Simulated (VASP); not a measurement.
Calculation: PBE GGA, VASP's PBE PAW potentials (set 64) (plane waves; VASP).

Input for VASP

INCAR:
```
SYSTEM = GaN
PREC = Accurate
ENCUT = 520
EDIFF = 1E-8
NELM = 100
ALGO = Normal
LREAL = .FALSE.
LASPH = .TRUE.
ISMEAR = 0
SIGMA = 0.01
GGA = PE
LMAXMIX = 4
LWAVE = .FALSE.
LCHARG = .FALSE.
LEPSILON = .TRUE.
```

### KPOINTS
```
Automatic mesh
0
Gamma
10 10 10
0 0 0
```

**POSCAR**
```
GaN
1
    0.0000000000     2.3196919429     2.3196919429
    2.3196919429     0.0000000000     2.3196919429
    2.3196919429     2.3196919429     0.0000000000
Ga N
1 1
Direct
  0.0000000000   0.0000000000   0.0000000000
  0.2500000000   0.2500000000   0.2500000000
```

POTCAR, in this order: Ga_d N (PBE.64 set). Program: vasp_std.

Output of the run:

**OUTCAR**
```
 ion  position               nearest neighbor table
   1  0.000  0.000  0.000-   2 2.01   2 2.01   2 2.01   2 2.01
   2  0.250  0.250  0.250-   1 2.01   1 2.01   1 2.01   1 2.01
  LATTYP: Found a face centered cubic cell.
 ALAT       =     4.6393838858
 Subroutine PRICEL returns:
 Original cell was already a primitive cell.
 Subroutine GETGRP returns: Found 24 space group operations
The static configuration has the point symmetry T_d .
The dynamic configuration has the point symmetry T_d .
 Subroutine INISYM returns: Found 24 space group operations
 Subroutine IBZKPT returns following result:
 Found     47 irreducible k-points:

 Following reciprocal coordinates:
            Coordinates               Weight
  0.000000  0.000000  0.000000      1.000000
  0.100000  0.000000  0.000000      8.000000
  0.200000  0.000000  0.000000      8.000000
  0.300000  0.000000  0.000000      8.000000
  0.400000  0.000000  0.000000      8.000000
  0.500000  0.000000  0.000000      4.000000
  0.100000  0.100000  0.000000      6.000000
  0.200000  0.100000  0.000000     24.000000
  0.300000  0.100000  0.000000     24.000000
...
```

### OUTCAR
```


 HEAD OF MICROSCOPIC STATIC DIELECTRIC TENSOR (INDEPENDENT PARTICLE, excluding Hartree and local field effects)
 ------------------------------------------------------
           7.160030    -0.000000    -0.000000
           0.000000     7.160030     0.000000
           0.000000     0.000000     7.160030
 ------------------------------------------------------

 MACROSCOPIC STATIC DIELECTRIC TENSOR (including local field effects in DFT)
 ------------------------------------------------------
           7.014384    -0.000000     0.000000
           0.000000     7.014384    -0.000000
           0.000000     0.000000     7.014384
 ------------------------------------------------------

 PIEZOELECTRIC TENSOR (including local field effects)  for field in x, y, z        (e  Angst)
          XX          YY          ZZ          XY          YZ          ZX
  --------------------------------------------------------------------------------
  x     0.00000     0.00000     0.00000     0.00000    -1.64370     0.00000
  y    -0.00000     0.00000    -0.00000     0.00000     0.00000    -1.64370
  z     0.00000     0.00000     0.00000    -1.64370     0.00000     0.00000

 PIEZOELECTRIC TENSOR (including local field effects)  for field in x, y, z        (C/m^2)
          XX          YY          ZZ          XY          YZ          ZX
  --------------------------------------------------------------------------------
  x     0.00000     0.00000     0.00000     0.00000    -1.05490     0.00000
  y    -0.00000     0.00000    -0.00000     0.00000     0.00000    -1.05490
  z     0.00000     0.00000     0.00000    -1.05490     0.00000     0.00000

 BORN EFFECTIVE CHARGES (including local field effects) (in |e|, cummulative output)
 ---------------------------------------------------------------------------------
 ion    1
    1     2.71755    -0.00000    -0.00000
    2    -0.00000     2.71755     0.00000
    3    -0.00000     0.00000     2.71755
 ion    2
    1    -2.71755     0.00000     0.00000
    2     0.00000    -2.71755    -0.00000
    3     0.00000    -0.00000    -2.71755
```
(Selected blocks of OUTCAR.)

The dielectric response may not be converged in the k-mesh; for small gaps it tends to come out too large.

The compound is GaN in the zinc blende structure, a metastable form; wurtzite is the usual one. This cell is one point of a volume scan, at 1.06 of the reference volume.
